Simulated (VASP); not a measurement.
Consider the following.

```
BO4P
1.0
   -2.21444     2.21444     3.36157
    2.21444    -2.21444     3.36157
    2.21444     2.21444    -3.36157
B P O
1 1 4
Direct
  0.75000   0.25000   0.50000
  0.00000   0.00000   0.00000
  0.38541   0.25901   0.39046
  0.86855   0.99495   0.60954
  0.00505   0.61459   0.87360
  0.74099   0.13145   0.12640
```

All values below come from PBE GGA, VASP's PBE PAW potentials (set 64) (plane waves; VASP). Run with 520 eV cut-off, 9×9×9 Γ-centred mesh, Gaussian smearing of 0.010 eV, potentials B P O.

Task: Estimate the energy per atom (σ→0).

Result: 
| Quantity | Result |
|---|---|
| energy per atom (σ→0) | -735.7 kJ/mol of atoms |

The compound is BPO4 in the sg82 structure. It was relaxed first, which changed the volume by +5 %.
